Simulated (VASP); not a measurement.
Computed with PBE GGA, VASP's PBE PAW potentials (set 64) (plane waves; VASP).

VASP input:

### INCAR
```
SYSTEM = MnSb
PREC = Accurate
ENCUT = 400
EDIFF = 1E-7
NELM = 100
ALGO = Normal
LREAL = .FALSE.
LASPH = .TRUE.
ISMEAR = 0
SIGMA = 0.05
GGA = PE
LMAXMIX = 4
ISPIN = 2
MAGMOM = 3.2 3.2 -0.1 -0.1
LORBIT = 11
LWAVE = .FALSE.
LCHARG = .FALSE.
ICHARG = 11
```

POSCAR:
```
MnSb
11.1922870
  0.1822422033  -0.3156527625   0.0000000000
  0.1822422033   0.3156527625   0.0000000000
  0.0000000000   0.0000000000   0.4999999829
Mn Sb
2 2
Cartesian
  0.1822422033   0.3156527625   0.2499999914
  0.1822422033   0.3156527625   0.0000000000
  0.1822422033   0.1052177979   0.1249999957
  0.1822422033  -0.1052177979   0.3749999872
```

**KPOINTS**
```
k-points along high-symmetry lines
10
Line-mode
Reciprocal
  0.000000   0.000000   0.000000 ! GAMMA
 -0.000000   0.500000   0.000000 ! M

 -0.000000   0.500000   0.000000 ! M
 -0.333333   0.666667   0.000000 ! K

 -0.333333   0.666667   0.000000 ! K
  0.000000   0.000000   0.000000 ! GAMMA

  0.000000   0.000000   0.000000 ! GAMMA
  0.000000   0.000000   0.500000 ! A

  0.000000   0.000000   0.500000 ! A
 -0.000000   0.500000   0.500000 ! L

 -0.000000   0.500000   0.500000 ! L
 -0.333333   0.666667   0.500000 ! H

 -0.333333   0.666667   0.500000 ! H
  0.000000   0.000000   0.500000 ! A

 -0.000000   0.500000   0.500000 ! L
 -0.000000   0.500000   0.000000 ! M

 -0.333333   0.666667   0.500000 ! H
 -0.333333   0.666667   0.000000 ! K
```

POTCAR, in this order: Mn_pv Sb (PBE.64 set). Program: vasp_std. Read from the step before: CHGCAR.

The run wrote:

OSZICAR:
```
       N       E                     dE             d eps       ncg     rms          rms(c)
DAV:   1     0.261606638291E+03    0.26161E+03   -0.17449E+04 10648   0.120E+03
DAV:   2    -0.132886993011E+02   -0.27490E+03   -0.26570E+03  9541   0.353E+02
DAV:   3    -0.256510929210E+02   -0.12362E+02   -0.11908E+02 10675   0.842E+01
DAV:   4    -0.258954043735E+02   -0.24431E+00   -0.24327E+00  9701   0.114E+01
DAV:   5    -0.259013539033E+02   -0.59495E-02   -0.59490E-02 10346   0.201E+00
DAV:   6    -0.259016562566E+02   -0.30235E-03   -0.30235E-03 10534   0.409E-01
DAV:   7    -0.259016674821E+02   -0.11226E-04   -0.11225E-04 10871   0.650E-02
DAV:   8    -0.259016678356E+02   -0.35354E-06   -0.35340E-06 10579   0.999E-03
DAV:   9    -0.259016678375E+02   -0.19118E-08   -0.23595E-08  5901   0.110E-03
   1 F= -.25901668E+02 E0= -.25898275E+02  d E =-.678468E-02  mag=     6.3404
```

**OUTCAR**
```



 magnetization (x)

# of ion       s       p       d       tot
------------------------------------------
    1        0.037   0.025   3.068   3.130
    2        0.037   0.025   3.068   3.130
    3        0.013  -0.129   0.005  -0.111
    4        0.013  -0.129   0.005  -0.111
--------------------------------------------------
tot          0.099  -0.207   6.145   6.037
```
(Selected blocks of OUTCAR.)

File OUTCAR:
```
 val. band max:        8.6429840712   @ k =  -0.1852   0.3704   0.5000

 cond. band min:       8.6499154862   @ k =  -0.1481   0.2963   0.5000



 spin component 1

 k-point     1 :       0.0000    0.0000    0.0000
  band No.  band energies     occupation
      1     -41.3908      1.00000
      2     -41.3908      1.00000
      3     -41.3802      1.00000
      4     -41.3802      1.00000
      5     -41.1217      1.00000
      6     -41.0078      1.00000
      7      -3.5179      1.00000
      8      -0.1361      1.00000
      9       2.5646      1.00000
     10       4.4117      1.00000
     11       4.4117      1.00000
     12       5.1781      1.00000
     13       5.4988      1.00000
     14       5.4988      1.00000
     15       5.8627      1.00000
     16       5.8627      1.00000
     17       6.7406      1.00000
     18       6.7406      1.00000
     19       8.2742      1.00000
     20       8.9605      0.00000
     21       8.9605      0.00000
     22      10.9387      0.00000
     23      10.9387      0.00000
     24      11.3709      0.00000
     25      11.4984      0.00000

 k-point     2 :       0.0000    0.0556    0.0000
  band No.  band energies     occupation
      1     -41.3909      1.00000
      2     -41.3909      1.00000
      3     -41.3802      1.00000
      4     -41.3802      1.00000
      5     -41.1218      1.00000
      6     -41.0080      1.00000
      7      -3.4831      1.00000
      8      -0.1382      1.00000
      9       2.6050      1.00000
     10       4.4148      1.00000
     11       4.4226      1.00000
     12       5.1697      1.00000
     13       5.4784      1.00000
     14       5.4857      1.00000
     15       5.8406      1.00000
     16       5.8713      1.00000
     17       6.7335      1.00000
     18       6.7403      1.00000
     19       8.2631      1.00000
     20       8.6644      0.30279
     21       8.8421      0.00000
     22      10.5919      0.00000
...
```

The density is held fixed in this step, so its total energy and stress have no physical meaning. The occupations and magnetic moments are summed over the k-points of the band path alone, so they are not those of a regular mesh. MnSb is a metal here: the "val. band max" and "cond. band min" lines don't mark a band gap. Unless said otherwise, spin-orbit coupling is left out, though it shifts the bands of the heavy elements here.

The compound is MnSb in the NiAs type structure. It was relaxed first, which changed the volume by -6 %.
